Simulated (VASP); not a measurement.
# Si3P2Au3 in VASP: notebook, part 2 of 2

VASP 6.6.1. Earlier steps stand in the parts before.

### Step 5. Single point, PBE

INCAR reads:

```
SYSTEM = Si3P2Au3
ALGO = Normal
EDIFF = 1E-6
ENCUT = 400
GGA = PE
GGA_COMPAT = .False.
ISIF = 2
ISMEAR = -1
ISYM = 0
LASPH = .True.
LCHARG = .False.
LREAL = .False.
LWAVE = .False.
NBANDS = 69
NELM = 120
PREC = Accurate
SIGMA = 0.1215
```

KPOINTS reads:

```
Automatic mesh
0
Gamma
  1 1 1
  0.25 0.25 0.25
```

POSCAR reads:

```
Si3P2Au3
1.0
    6.5961230000      0.0721060000     -0.0405740000
    0.0721060000      6.4495460000      0.0426070000
   -0.0405740000      0.0426070000      6.2700080000
Si Au P
6 6 4
Direct
    1.0295637183      1.0320769908      0.1261119306
    0.3242822698      0.2582593764      0.3014193557
    0.1312154127      0.6347711806      0.7790657107
    0.7575169697      0.9149418679      0.8760020028
    0.8742973554      0.5942976624      0.4571972636
   -0.0081887248      0.2874773455      0.6945828783
    0.3365851589      0.8520777116      0.5045601427
    0.4845578254      0.0007673369      0.0895979328
    0.7332930044      0.0807059921      0.4805352705
    0.6149287040      0.6294041813      0.2176809174
    0.7286927941      0.2985477153      0.0011184609
    0.1522299096      0.5725938475      0.2460851837
    0.4052397969      0.5176311923     -0.0719460825
    0.6008558197      0.6500466868      0.7011918621
    0.3433049859      0.2887699133      0.6526582800
    0.2153318950      0.9848192951      0.8336877211
```

Potentials or basis: VASP PAW PBE potentials, release 64 (Si, Au, P).

The run is started by

```bash
cat potpaw_PBE.64/Si/POTCAR potpaw_PBE.64/Au/POTCAR potpaw_PBE.64/P/POTCAR > POTCAR
mpirun -np 1 vasp_std > vasp.out
```

OUTCAR:

```text
SYSTEM = Si3P2Au3
   EDIFF = 1E-6
   ENCUT = 400
   GGA = PE
   ISIF = 2
   ISMEAR = -1
   ISYM = 0
   LASPH = .True.
   LREAL = .False.
   NELM = 120
   PREC = Accurate

 ion  position               nearest neighbor table
   1  0.030  0.032  0.126-  16 2.24   4 2.50   2 2.69  11 2.70   9 2.99   8 3.02  12 3.13   7 3.28

   2  0.324  0.258  0.301-  15 2.22  12 2.32   8 2.38   1 2.69   7 2.90  13 2.92   9 3.10  10 3.14
                            11 3.30
   3  0.131  0.635  0.779-  13 2.14  16 2.37   6 2.50   7 2.62   5 2.64  15 2.74  12 2.95   4 3.10
                            12 3.38
   4  0.758  0.915  0.876-  14 2.30   8 2.32   1 2.50  11 2.61   9 2.69  10 2.98   3 3.10   6 3.10

   5  0.874  0.594  0.457-  10 2.27  12 2.28  14 2.40   6 2.56   3 2.64   9 3.26
   6  0.992  0.287  0.695-  15 2.34   3 2.50  16 2.56   5 2.56   9 2.56  11 2.61   4 3.10
   7  0.337  0.852  0.505-  16 2.39  14 2.46   3 2.62  12 2.74   2 2.90   8 2.95  10 2.95  15 2.98
                             9 3.04   1 3.28
   8  0.485  0.001  0.090-   4 2.32   2 2.38  16 2.38  11 2.59  10 2.64   7 2.95   9 2.99   1 3.02

   9  0.733  0.081  0.481-   6 2.56   4 2.69   8 2.99   1 2.99   7 3.04  15 3.09   2 3.10  14 3.23
                             5 3.26  11 3.30  10 3.46  11 3.57
  10  0.615  0.629  0.218-   5 2.27  13 2.40   8 2.64  11 2.64   7 2.95   4 2.98  14 3.04  12 3.09
                             2 3.14  14 3.24   9 3.46  12 3.56
  11  0.729  0.299  0.001-  13 2.57   8 2.59   6 2.61   4 2.61  10 2.64   1 2.70  14 3.02   2 3.30
                             9 3.30   9 3.57
  12  0.152  0.573  0.246-   5 2.28   2 2.32  13 2.64   7 2.74   3 2.95  10 3.09   1 3.13   3 3.38
                            10 3.56
  13  0.405  0.518  0.928-  14 2.12   3 2.14  15 2.32  10 2.40  11 2.57  12 2.64   2 2.92
  14  0.601  0.650  0.701-  13 2.12   4 2.30   5 2.40   7 2.46  15 2.93  11 3.02  10 3.04   9 3.23
                            10 3.24
  15  0.343  0.289  0.653-   2 2.22  13 2.32   6 2.34  16 2.43   3 2.74  14 2.93   7 2.98   9 3.09

  16  0.215  0.985  0.834-   1 2.24   3 2.37   8 2.38   7 2.39  15 2.43   6 2.56

IMPORTANT INFORMATION: All symmetrisations will be switched off!
NOSYMM: (Re-)initialisation of all symmetry stuff for point group C_1.

----------------------------------------------------------------------------------------

                                     Primitive cell

  volume of cell :     266.6832

  direct lattice vectors                    reciprocal lattice vectors
     6.596123000  0.072106000 -0.040574000     0.151628917 -0.001701772  0.000992774
     0.072106000  6.449546000  0.042607000    -0.001701772  0.155075733 -0.001064809
    -0.040574000  0.042607000  6.270008000     0.000992774 -0.001064809  0.159503090

  length of vectors
     6.596641885  6.450089785  6.270284039     0.151641716  0.155088726  0.159509733

  position of ions in fractional coordinates (direct lattice)
     0.029563718  0.032076991  0.126111931
     0.324282270  0.258259376  0.301419356
     0.131215413  0.634771181  0.779065711
     0.757516970  0.914941868  0.876002003
     0.874297355  0.594297662  0.457197264
     0.991811275  0.287477346  0.694582878
[... 8 lines left out ...]
     0.343304986  0.288769913  0.652658280
     0.215331895  0.984819295  0.833687721

  ion indices of the primitive-cell ions
   primitive index   ion index
                 1           1
                 2           2
                 3           3
                 4           4
                 5           5
                 6           6
[... 8 lines left out ...]
                15          15
                16          16

----------------------------------------------------------------------------------------

 KPOINTS: Automatic mesh

Automatic generation of k-mesh.
 Grid dimensions read from file:
 generate k-points for:    1    1    1

 Generating k-lattice:

  Cartesian coordinates                     Fractional coordinates (reciprocal lattice)
     0.151628917 -0.001701772  0.000992774     1.000000000  0.000000000 -0.000000000
    -0.001701772  0.155075733 -0.001064809     0.000000000  1.000000000  0.000000000
     0.000992774 -0.001064809  0.159503090     0.000000000 -0.000000000  1.000000000

  Length of vectors
     0.151641716  0.155088726  0.159509733

  Shift w.r.t. Gamma in fractional coordinates (k-lattice)
     0.250000000  0.250000000  0.250000000

 Subroutine IBZKPT returns following result:
 ===========================================

 Found      1 irreducible k-points:

 Following reciprocal coordinates:
            Coordinates               Weight
  0.250000  0.250000  0.250000      2.000000
   k-points           NKPTS =      1   k-points in BZ     NKDIM =      1   number of bands    NBANDS=     69
   number of dos      NEDOS =    301   number of ions     NIONS =     16
   total plane-waves  NPLWV =  84672
   dimension x,y,z NGX =    48 NGY =   42 NGZ =   42
   dimension x,y,z NGXF=    96 NGYF=   84 NGZF=   84
   ions per type =               6   6   4
   NGX,Y,Z   is equivalent  to a cutoff of  12.10, 10.83, 11.14 a.u.
   NGXF,Y,Z  is equivalent  to a cutoff of  24.19, 21.65, 22.27 a.u.
 SYSTEM =  Si3P2Au3
   PREC   = accura    normal or accurate (medium, high low for compatibility)
   ISTART =      0    job   : 0-new  1-cont  2-samecut
   ICHARG =      2    charge: 1-file 2-atom 10-const
   ISPIN  =      1    spin polarized calculation?
   LNONCOLLINEAR =      F non collinear calculations
   LSORBIT =      F    spin-orbit coupling
   LASPH  =      T    aspherical Exc in radial PAW
   ENCUT  =  400.0 eV  29.40 Ry    5.42 a.u.  10.76 10.52 10.23*2*pi/ulx,y,z
   NELM   =    120;   NELMIN=  2; NELMDL= -5     # of ELM steps
   EDIFF  = 0.1E-05   stopping-criterion for ELM
   LREAL  =      F    real-space projection
   EDIFFG = 0.1E-04   stopping-criterion for IOM
   NSW    =      0    number of steps for IOM
   IBRION =     -1    ionic relax: 0-MD 1-quasi-New 2-CG
   NFREE  =      0    steps in history (QN), initial steepest desc. (CG)
   ISIF   =      2    stress and relaxation
   ISYM   =      0    0-nonsym 1-usesym 2-fastsym
   POTIM  = 0.5000    time-step for ionic-motion
   TEBEG  =    0.0;   TEEND  =   0.0 temperature during run
   PSTRESS=    0.0 pullay stress
   NELECT =     110.0000    total number of electrons
   NUPDOWN=      -1.0000    fix difference up-down
   EMIN   =  10.00;   EMAX   =-10.00  energy-range for DOS
   EFERMI =   0.00;   METHOD = LEGACY
   ISMEAR =    -1;   SIGMA  =   0.12  broadening in eV -4-tet -1-fermi 0-gaus
   EFERMI_NEDOS =   21; number of points for ismear=-14 and -15
   IALGO  =     38    algorithm
   IMIX   =      4    mixing-type and parameters
     AMIX     =   0.40;   BMIX     =  1.00
     AMIX_MAG =   1.60;   BMIX_MAG =  1.00
  volume/ion in A,a.u.               =      16.67       112.48
  Fermi-wavevector in a.u.,A,eV,Ry     =   1.218635  2.302887 20.205638  1.485072
  Thomas-Fermi vector in A             =   2.353915
   LORBIT       =      0    0 simple, 1 ext, 2 COOP (PROOUT), +10 PAW based schemes
   GGA     = PE    functional components
   LHFCALC =     F    Hartree Fock is set to
   AEXX    =    0.0000 exact exchange contribution
   IVDW    =     0    specifies the selected vdW correction
   LEPSILON=     F    determine dielectric tensor
   LRPA    =     F    only Hartree local field effects (RPA)
 non-spin polarized calculation
  energy-cutoff  :      400.00
  volume of cell :      266.68
 maximum number of plane-waves:      4843
 NGX is ok and might be reduce to    42
   NGX = 21   NGY = 21   NGZ = 21

 number of electron     109.9999996 magnetization

 Free energy of the ion-electron system (eV)
  ---------------------------------------------------
  ext. energy  EPLUGINS =         0.00000000
  ---------------------------------------------------
  free energy    TOTEN  =       -68.00914469 eV

  energy without entropy =      -67.87181444  energy(sigma->0) =      -67.94047957

 E-fermi :   8.8162     XC(G=0): -11.3229

 val. band max:        8.4962054545   @ k =   0.2500   0.2500   0.2500
 cond. band min:       9.1228037536   @ k =   0.2500   0.2500   0.2500
 fundamental gap:      0.6265982991
 Fermi energy:         8.8161755247

 k-point     1 :       0.2500    0.2500    0.2500
  band No.  band energies     occupation
      1      -5.9591      2.00000
      2      -4.5617      2.00000
      3      -3.0991      2.00000
      4      -2.4412      2.00000
      5      -1.6517      2.00000
      6      -0.9779      2.00000
[... 59 lines left out ...]
     66      12.3153      0.00000
     67      12.5954      0.00000
 [bands above 67 left out]

------------------------ aborting loop because EDIFF is reached ----------------------------------------

  FORCE on cell =-STRESS in cart. coord.  units (eV):
  Direction    XX          YY          ZZ          XY          YZ          ZX
  --------------------------------------------------------------------------------------
  -------------------------------------------------------------------------------------
  Total       19.2005297     18.6395926     24.9953521     -0.0655464     -1.1723192     -7.5919878
  in kB      115.3527849    111.9827916    150.1668710     -0.3937890     -7.0430497    -45.6110820
  external PRESSURE =     125.8341492 kB  Pullay stress =       0.0000000 kB

 VOLUME and BASIS-vectors are now :
 -----------------------------------------------------------------------------
  energy-cutoff  :      400.00
  volume of cell :      266.68
      direct lattice vectors                 reciprocal lattice vectors
     6.596123000  0.072106000 -0.040574000     0.151628917 -0.001701772  0.000992774
     0.072106000  6.449546000  0.042607000    -0.001701772  0.155075733 -0.001064809
    -0.040574000  0.042607000  6.270008000     0.000992774 -0.001064809  0.159503090

 POSITION                                       TOTAL-FORCE (eV/Angst)
 -----------------------------------------------------------------------------------
      0.19220      0.21439      0.79089        -0.392406     -0.071301      1.235087
      2.14540      1.70188      1.88775        -0.315735     -1.141192      0.015061
      0.87967      4.13664      4.90647        -2.215731      0.794998     -0.065668
      5.02710      5.99291      5.50079         1.269494     -0.528900     -1.559306
      5.79128      3.91547      2.85648         0.408188     -0.703354      2.161519
      6.53466      1.95521      4.32705        -1.256326     -0.435385      0.331157
[... 8 lines left out ...]
      2.25882      1.91500      4.09055        -0.708230     -0.300933      0.490384
      1.45754      6.40268      5.26045        -0.675102      0.985379     -0.918834
 -----------------------------------------------------------------------------------
    total drift:                               -0.000159     -0.000326      0.000376

  FREE ENERGIE OF THE ION-ELECTRON SYSTEM (eV)
  ---------------------------------------------------
  free  energy   TOTEN  =       -68.0091446890 eV

  energy  without entropy=      -67.8718144422  energy(sigma->0) =      -67.94047957
```

Wall time 32 s (1 thread of Intel Xeon Platinum 8488C (Sapphire Rapids), shared host); peak memory 0.26 GiB.

What came out:

| Property | Result |
| --- | --- |
| Free energy | -68.0091 eV |
| Pressure | 12.6 GPa |
| Largest force | 2.553 eV/Å |

Forces in eV/Å, atoms in the order of the input:
```
Si  -0.392 -0.071  1.235
Si  -0.316 -1.141  0.015
Si  -2.216  0.795 -0.066
Si   1.269 -0.529 -1.559
Si   0.408 -0.703  2.162
Si  -1.256 -0.435  0.331
Au   0.531  0.395 -0.624
Au  -1.106 -0.590  1.503
Au   0.833  0.098  0.017
Au  -0.944  0.565  0.460
Au   2.287  0.322 -1.088
Au   0.131  1.443 -1.857
P    1.155 -1.071  0.861
P    1.000  0.238 -0.962
P   -0.708 -0.301  0.490
P   -0.675  0.985 -0.919
```

Stress tensor (GPa, compression positive):
```
11.54 -0.04 -4.56
-0.04 11.20 -0.70
-4.56 -0.70 15.02
```

Levels at points of the mesh, in eV from the Fermi level:
| k point | band 52 | band 53 | band 54 | band 55 | band 56 | band 57 | band 58 | band 59 |
| --- | --- | --- | --- | --- | --- | --- | --- | --- |
| (0.25, 0.25, 0.25) | -1.27 | -0.79 | -0.62 | -0.32 | 0.31 | 0.94 | 1.11 | 1.29 |

Caveat: the k points lie up to 1.00 Å⁻¹ apart; the atoms stand as in a frame of molecular dynamics; spin-orbit coupling is left out, which moves the levels of the heavy elements.

### Step 6. The runs side by side

| cell | smearing | pressure (GPa) | largest force (eV/Å) |
| --- | --- | --- | --- |
| as given, atomic positions A | fermi-dirac 0.1689 eV | 14.5 | 5.64 |
| as given, atomic positions B | fermi-dirac 0.1215 eV | 9.7 | 2.22 |
| as given, atomic positions C | fermi-dirac 0.1215 eV | 15.0 | 2.68 |
| as given, atomic positions D | fermi-dirac 0.1215 eV | 12.6 | 2.55 |

Alike in all rows: task single point; level PBE; potentials or basis VASP PAW PBE potentials, release 64 (Si, Au, P); no spin polarisation; k mesh 1 × 1 × 1, shifted; cutoff (eV) 400.

Caveats: all runs use coarse meshes; the atoms stand as in a frame of molecular dynamics; spin-orbit coupling is left out, which moves the levels of the heavy elements.

Absolute energies hang on the potentials; compare differences alone.
